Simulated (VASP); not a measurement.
All values below come from RPBE GGA, VASP's PBE PAW potentials (set 64) (plane waves; VASP).

VASP ran on this input.

**KPOINTS**
```
Automatic mesh
0
Gamma
1 1 1
0 0 0
```

**INCAR**
```
ALGO=All
EDIFF=1E-6
ENCUT=520
GGA=RP
ISMEAR=0
ISPIN=2
ISYM=0
LASPH=.TRUE.
LCHARG=.FALSE.
LORBIT=10
LREAL=.FALSE.
LWAVE=.FALSE.
MAGMOM=0
NELM=200
NUPDOWN=0
PREC=Normal
SIGMA=0.01
SYSTEM=Ca atom
```

**POSCAR**
```
Ca atom
1
   12.0000000000     0.0000000000     0.0000000000
    0.0000000000    12.5000000000     0.0000000000
    0.0000000000     0.0000000000    13.0000000000
Ca
1
Direct
  0.0000000000   0.0000000000   0.0000000000
```

POTCAR, in this order: Ca_sv (PBE.64 set). Program: vasp_gam. Read from the step before: WAVECAR.

Output of the run:

OSZICAR:
```
       N       E                     dE             d eps       ncg     rms           ort
SDA:   1    -0.246832624609E-01   -0.24683E-01    0.00000E+00     9   0.145E-01   0.000E+00
CGA:   2    -0.275626045550E-01   -0.28793E-02   -0.28792E-02     9   0.912E-02  -0.113E-03
CGA:   3    -0.293075320715E-01   -0.17449E-02   -0.17455E-02     9   0.237E-02   0.900E-04
CGA:   4    -0.296011998685E-01   -0.29367E-03   -0.29663E-03     9   0.596E-03   0.405E-04
CGA:   5    -0.297333291410E-01   -0.13213E-03   -0.13143E-03     9   0.309E-03   0.276E-04
CGA:   6    -0.298119329461E-01   -0.78604E-04   -0.77733E-04     9   0.202E-03   0.188E-04
CGA:   7    -0.298623621215E-01   -0.50429E-04   -0.49966E-04     9   0.756E-04   0.134E-04
CGA:   8    -0.298792052996E-01   -0.16843E-04   -0.16804E-04     9   0.220E-04   0.629E-05
CGA:   9    -0.298845028580E-01   -0.52976E-05   -0.52465E-05     9   0.744E-05   0.288E-05
CGA:  10    -0.298864019572E-01   -0.18991E-05   -0.18738E-05     9   0.218E-05   0.139E-05
CGA:  11    -0.298869832646E-01   -0.58131E-06   -0.57515E-06     9   0.584E-06   0.386E-06
   1 F= -.29886983E-01 E0= -.29886983E-01  d E =-.441228-112  mag=     0.0000
```

### OUTCAR
```
------------------------ aborting loop because EDIFF is reached ----------------------------------------
  FORCE on cell =-STRESS in cart. coord.  units (eV):
  Direction    XX          YY          ZZ          XY          YZ          ZX
  --------------------------------------------------------------------------------------
  Total       -0.0322562     -0.0217140     -0.0167093     -0.0000107      0.0000022      0.0000008
  in kB       -0.0265026     -0.0178409     -0.0137289     -0.0000088      0.0000018      0.0000006
  external PRESSURE =      -0.0193575 kB  Pullay stress =       0.0000000 kB
  volume of cell :     1950.00
      direct lattice vectors                 reciprocal lattice vectors
    12.000000000  0.000000000  0.000000000     0.083333333  0.000000000  0.000000000
     0.000000000 12.500000000  0.000000000     0.000000000  0.080000000  0.000000000
     0.000000000  0.000000000 13.000000000     0.000000000  0.000000000  0.076923077
 POSITION                                       TOTAL-FORCE (eV/Angst)
 -----------------------------------------------------------------------------------
      0.00000      0.00000      0.00000         0.000008      0.000004      0.000005
 -----------------------------------------------------------------------------------
    total drift:                                0.000008      0.000004      0.000005
  FREE ENERGIE OF THE ION-ELECTRON SYSTEM (eV)
  ---------------------------------------------------
  free  energy   TOTEN  =        -0.0298869833 eV

  energy  without entropy=       -0.0298869833  energy(sigma->0) =       -0.02988698

 total charge

# of ion       s       p       d       tot
------------------------------------------
    1        2.180   5.795   0.000   7.975

 magnetization (x)

# of ion       s       p       d       tot
------------------------------------------
    1       -0.000  -0.000   0.000  -0.000
```
(Selected blocks of OUTCAR.)

### OUTCAR
```
 val. band max:       -3.5841882896   @ k =   0.0000   0.0000   0.0000

 cond. band min:      -1.7492394932   @ k =   0.0000   0.0000   0.0000


 Fermi energy:        -3.4243263037

 spin component 1

 k-point     1 :       0.0000    0.0000    0.0000
  band No.  band energies     occupation
      1     -47.0372      1.00000
      2     -27.8956      1.00000
      3     -27.8956      1.00000
      4     -27.8955      1.00000
      5      -3.5842      1.00000
      6      -1.7492      0.00000
      7      -1.7485      0.00000
      8      -1.7462      0.00000
      9      -1.7459      0.00000

 Fermi energy:        -3.4243263037

 spin component 2

 k-point     1 :       0.0000    0.0000    0.0000
  band No.  band energies     occupation
      1     -47.0372      1.00000
      2     -27.8956      1.00000
      3     -27.8956      1.00000
      4     -27.8955      1.00000
      5      -3.5842      1.00000
      6      -1.7491      0.00000
      7      -1.7485      0.00000
      8      -1.7463      0.00000
      9      -1.7460      0.00000
```

The atom is in its closed-shell 4s² singlet ground state.

The cell is a free atom in a box.
